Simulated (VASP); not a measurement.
# CaC2 (P4/mmm) in VASP: a series of runs, part 2 of 2

VASP 6.6.1. Earlier steps stand in the parts before.

**3. Single point, PBE (ordered vacancies on the cation sites of rock salt (P4/mmm, No. 123))**

Input file INCAR:

```
PREC = Accurate
ENCUT = 520
EDIFF = 1E-6
ISMEAR = 0
SIGMA = 0.1
LREAL = F
LASPH = T
NELM = 100
ALGO = Normal
ISIF = 2
LWAVE = F
LCHARG = T
GGA = PE
LELF = T
LVHAR = T
NBANDS = 16
```

Input file KPOINTS:

```
regular mesh
0
Gamma
  6 6 4
```

Input file POSCAR:

```
CaC2
1.0
    3.6783694800      0.0000000000      0.0000000000
    0.0000000000      3.6783694800      0.0000000000
    0.0000000000      0.0000000000      5.2020000000
Ca C
1 2
Direct
    0.0000000000      0.0000000000      0.0000000000
    0.0000000000      0.0000000000      0.5000000000
    0.5000000000      0.5000000000      0.0000000000
```

Potentials or basis: VASP PAW PBE potentials, release 64 (Ca_sv, C).

Run with:

```sh
$ cat potpaw_PBE.64/Ca_sv/POTCAR potpaw_PBE.64/C/POTCAR > POTCAR
$ mpirun -np 1 vasp_std > vasp.out
```

OUTCAR:

```text
PREC = Accurate
   ENCUT = 520
   EDIFF = 1E-6
   ISMEAR = 0
   LREAL = F
   LASPH = T
   NELM = 100
   ISIF = 2
   GGA = PE

 ion  position               nearest neighbor table
   1  0.000  0.000  0.000-   2 2.60   2 2.60   3 2.60   3 2.60   3 2.60   3 2.60
   2  0.000  0.000  0.500-   1 2.60   1 2.60
   3  0.500  0.500  0.000-   1 2.60   1 2.60   1 2.60   1 2.60

  LATTYP: Found a simple tetragonal cell.
 ALAT       =     3.6783694800
 C/A-ratio  =     1.4142135607

  Lattice vectors:

 A1 = (   3.6783694800,   0.0000000000,   0.0000000000)
 A2 = (   0.0000000000,   3.6783694800,   0.0000000000)
 A3 = (   0.0000000000,   0.0000000000,   5.2020000000)

Analysis of symmetry for initial positions (statically):
=====================================================================
 Subroutine PRICEL returns:
 Original cell was already a primitive cell.

 Routine SETGRP: Setting up the symmetry group for a
 simple tetragonal supercell.

 Subroutine GETGRP returns: Found 16 space group operations
 (whereof 16 operations were pure point group operations)
 out of a pool of 16 trial point group operations.

The static configuration has the point symmetry D_4h.

Analysis of symmetry for dynamics (positions and initial velocities):
=====================================================================
 Subroutine PRICEL returns:
 Original cell was already a primitive cell.

 Routine SETGRP: Setting up the symmetry group for a
 simple tetragonal supercell.

 Subroutine GETGRP returns: Found 16 space group operations
 (whereof 16 operations were pure point group operations)
 out of a pool of 16 trial point group operations.

The dynamic configuration has the point symmetry D_4h.

 Subroutine INISYM returns: Found 16 space group operations
 (whereof 16 operations are pure point group operations),
 and found     1 'primitive' translations
[... 110 lines left out ...]
   EMIN   =  10.00;   EMAX   =-10.00  energy-range for DOS
   EFERMI =   0.00;   METHOD = LEGACY
   ISMEAR =     0;   SIGMA  =   0.10  broadening in eV -4-tet -1-fermi 0-gaus
   EFERMI_NEDOS =   21; number of points for ismear=-14 and -15
   IALGO  =     38    algorithm
   IMIX   =      4    mixing-type and parameters
     AMIX     =   0.40;   BMIX     =  1.00
     AMIX_MAG =   1.60;   BMIX_MAG =  1.00
  volume/ion in A,a.u.               =      23.46       158.33
  Fermi-wavevector in a.u.,A,eV,Ry     =   1.039135  1.963680 14.691593  1.079802
  Thomas-Fermi vector in A             =   2.173651
   LORBIT       =      0    0 simple, 1 ext, 2 COOP (PROOUT), +10 PAW based schemes
   GGA     = PE    functional components
   LHFCALC =     F    Hartree Fock is set to
   AEXX    =    0.0000 exact exchange contribution
   IVDW    =     0    specifies the selected vdW correction
   LEPSILON=     F    determine dielectric tensor
   LRPA    =     F    only Hartree local field effects (RPA)
 non-spin polarized calculation
 Gauss-broadening in eV      SIGMA  =   0.10
  energy-cutoff  :      520.00
  volume of cell :       70.39
 maximum number of plane-waves:      1920
 NGX is ok and might be reduce to    28
   NGX = 13   NGY = 13   NGZ = 19

 number of electron      18.0000001 magnetization

 Free energy of the ion-electron system (eV)
  ---------------------------------------------------
  ext. energy  EPLUGINS =         0.00000000
  ---------------------------------------------------
  free energy    TOTEN  =       -10.42392570 eV

  energy without entropy =      -10.39158430  energy(sigma->0) =      -10.40775500

 E-fermi :  -0.2745     XC(G=0):  -8.0640

 val. band max:       -0.2859722099   @ k =   0.1667   0.1667   0.5000
 cond. band min:      -0.2502241204   @ k =   0.3333   0.1667   0.2500
 fundamental gap:      0.0357480895
 Fermi energy:        -0.2744884847

 k-point     1 :       0.0000    0.0000    0.0000
  band No.  band energies     occupation
      1     -39.0628      2.00000
      2     -20.1205      2.00000
      3     -20.0691      2.00000
      4     -20.0691      2.00000
      5      -9.3572      2.00000
      6      -8.3448      2.00000
[... 433 lines left out ...]
      3     -20.1167      2.00000
      4     -20.0426      2.00000
      5      -8.3025      2.00000
      6      -8.1468      2.00000
[... 8 lines left out ...]
     15       6.7984      0.00000
     16       7.6994      0.00000

 [... further k-points ...]
[... 5 lines left out ...]
  --------------------------------------------------------------------------------------
  -------------------------------------------------------------------------------------
  Total       -1.7821886     -1.7821886     -2.4843718      0.0000000      0.0000000      0.0000000
  in kB      -40.5679614    -40.5679614    -56.5517595      0.0000000      0.0000000      0.0000000
  external PRESSURE =     -45.8958941 kB  Pullay stress =       0.0000000 kB

 VOLUME and BASIS-vectors are now :
 -----------------------------------------------------------------------------
  energy-cutoff  :      520.00
  volume of cell :       70.39
      direct lattice vectors                 reciprocal lattice vectors
     3.678369480  0.000000000  0.000000000     0.271859585  0.000000000  0.000000000
     0.000000000  3.678369480  0.000000000     0.000000000  0.271859585  0.000000000
     0.000000000  0.000000000  5.202000000     0.000000000  0.000000000  0.192233756

 POSITION                                       TOTAL-FORCE (eV/Angst)
 -----------------------------------------------------------------------------------
      0.00000      0.00000      0.00000         0.000000      0.000000      0.000000
      0.00000      0.00000      2.60100         0.000000      0.000000      0.000000
      1.83918      1.83918      0.00000         0.000000      0.000000      0.000000
 -----------------------------------------------------------------------------------
    total drift:                               -0.000000      0.000000     -0.000000

  FREE ENERGIE OF THE ION-ELECTRON SYSTEM (eV)
  ---------------------------------------------------
  free  energy   TOTEN  =       -10.4239256981 eV

  energy  without entropy=      -10.3915843020  energy(sigma->0) =      -10.40775500
```

OSZICAR:

```text
N       E                     dE             d eps       ncg     rms          rms(c)
DAV:   1     0.112661200064E+03    0.11266E+03   -0.82833E+03   960   0.100E+03
DAV:   2    -0.591169918437E+01   -0.11857E+03   -0.11465E+03  1264   0.244E+02
DAV:   3    -0.116405521904E+02   -0.57289E+01   -0.56172E+01  1312   0.487E+01
DAV:   4    -0.119613681028E+02   -0.32082E+00   -0.32042E+00  1592   0.942E+00
DAV:   5    -0.119646842470E+02   -0.33161E-02   -0.33153E-02  1328   0.957E-01    0.926E+00
DAV:   6    -0.231841372041E+02   -0.11219E+02   -0.72414E+01  1240   0.164E+01    0.211E+01
DAV:   7    -0.107965538001E+02    0.12388E+02   -0.27622E+01  1112   0.110E+01    0.558E+00
DAV:   8    -0.104975395278E+02    0.29901E+00   -0.96992E-01  1496   0.416E+00    0.244E+00
DAV:   9    -0.105079949055E+02   -0.10455E-01   -0.49471E-01  1240   0.339E+00    0.259E+00
DAV:  10    -0.104266850027E+02    0.81310E-01   -0.25006E-01  1440   0.142E+00    0.548E-01
DAV:  11    -0.104250102623E+02    0.16747E-02   -0.11290E-02  1304   0.590E-01    0.321E-01
DAV:  12    -0.104249781059E+02    0.32156E-04   -0.88013E-03  1512   0.563E-01    0.309E-01
DAV:  13    -0.104238856387E+02    0.10925E-02   -0.30375E-03  1264   0.227E-01    0.359E-02
DAV:  14    -0.104239217378E+02   -0.36099E-04   -0.19424E-04  1368   0.887E-02    0.156E-02
DAV:  15    -0.104239254789E+02   -0.37411E-05   -0.17483E-05  1392   0.236E-02    0.868E-03
DAV:  16    -0.104239256981E+02   -0.21922E-06   -0.77738E-06  1272   0.107E-02
   1 F= -.10423926E+02 E0= -.10407755E+02  d E =-.323414E-01
```

Wall time 26 s (1 thread of Intel Xeon Platinum 8375C at 2.90GHz (Ice Lake), shared host); peak memory 0.19 GiB.

Results:

- Free energy: -10.4239 eV
- Pressure: -4.6 GPa
- Band gap on the k mesh: none (metal or under the smearing width)

Stress tensor (GPa, compression positive):
```
-4.06  0.00  0.00
 0.00 -4.06  0.00
 0.00  0.00 -5.66
```
